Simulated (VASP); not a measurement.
Data:

```yaml
crystal:
  lattice:
    - [-1.59356, 1.59356, 1.59356]
    - [1.59356, -1.59356, 1.59356]
    - [1.59356, 1.59356, -1.59356]
  atoms:
    - { symbol: W, position: [0.00000, 0.00000, 0.00000] }
```

Method: PBE GGA, VASP's PBE PAW potentials (set 64) (plane waves; VASP). Run with 480 eV cut-off, 14×14×14 Γ-centred mesh, first-order Methfessel-Paxton smearing of 0.10 eV, potentials W_sv.

Each row applies one change to this cell, which was relaxed at other settings and keeps the small stress of the first row; at a fixed cut-off the stress holds a Pulay part, so it need not integrate to ΔE exactly. Stress is in GPa, positive when the cell is compressed.

| change | ΔE (meV/atom) | σxx | σyy | σzz | largest shear component, with its sign (GPa) | largest force (eV/Å) |
|---|---|---|---|---|---|---|
| none | 0.0 | 0.04 | 0.04 | 0.04 | 0.00 | 0.000 |
| isotropic strain of +2.0 % | 51.8 | -16.11 | -16.11 | -16.11 | 0.00 | 0.000 |
| isotropic strain of +1.5 % | 29.5 | -12.50 | -12.50 | -12.50 | 0.00 | 0.000 |
| isotropic strain of +3.0 % | 113.4 | -22.56 | -22.56 | -22.56 | 0.00 | 0.000 |
| biaxial strain of +1.0 % in the xz plane | 6.9 | -6.82 | -3.89 | -6.82 | 0.00 | 0.000 |
| isotropic strain of -1.0 % | 14.9 | 9.81 | 9.81 | 9.81 | 0.00 | 0.000 |
| biaxial strain of -4.0 % in the xy plane | 122.2 | 33.36 | 33.36 | 20.82 | 0.00 | 0.000 |

Failed runs are left out, and for metals the shear rows, which the mesh's noise covers.

The compound is W in the bcc structure.
